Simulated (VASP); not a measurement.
Data:

```
Pd
1.0
    0.00000     1.96907     1.96907
    1.96907     0.00000     1.96907
    1.96907     1.96907     0.00000
Pd
1
Cartesian
  0.00000   0.00000   0.00000
```

All values below come from PBE GGA, VASP's PBE PAW potentials (set 64) (plane waves; VASP). Run with 480 eV cut-off, 14×14×14 Γ-centred mesh, first-order Methfessel-Paxton smearing of 0.10 eV, potentials Pd.

Stress in GPa, positive for a compressed cell; the cube axes lie along x, y and z, and the ions stay on their sites.

```
strain                                      σxx    σyy    σzz
----------------------------------------  -----  -----  -----
none                                       0.54   0.54   0.54
εxx = +0.5 %, εyy = +0.5 %, εzz = +0.5 %  -1.91  -1.91  -1.91
εxx = +0.5 %, εyy = +0.5 %                -1.17  -1.17  -1.00
εxx = +1.5 %                              -2.25  -1.70  -1.70
εzz = -0.5 %                               1.34   1.34   1.53
```

### Question
Fit C11 and C12 to these rows, and predict the stress for εyy = +4.0 %, εzz = +4.0 %.

### Answer
Least squares on Δσ_i = −C11 ε_i − C12 (ε_j + ε_k) over all components shown gives C11 = 188 GPa and C12 = 151 GPa, and so σxx, σyy, σzz = -11.56, -13.02, -13.02 GPa. The run gave -9.64, -10.46, -10.46 GPa; the difference holds the non-linear terms and numerical noise.

Left out are shears, moved atoms, failed runs and, from the fit, strains over 2.5 %.

The compound is Pd in the fcc structure.
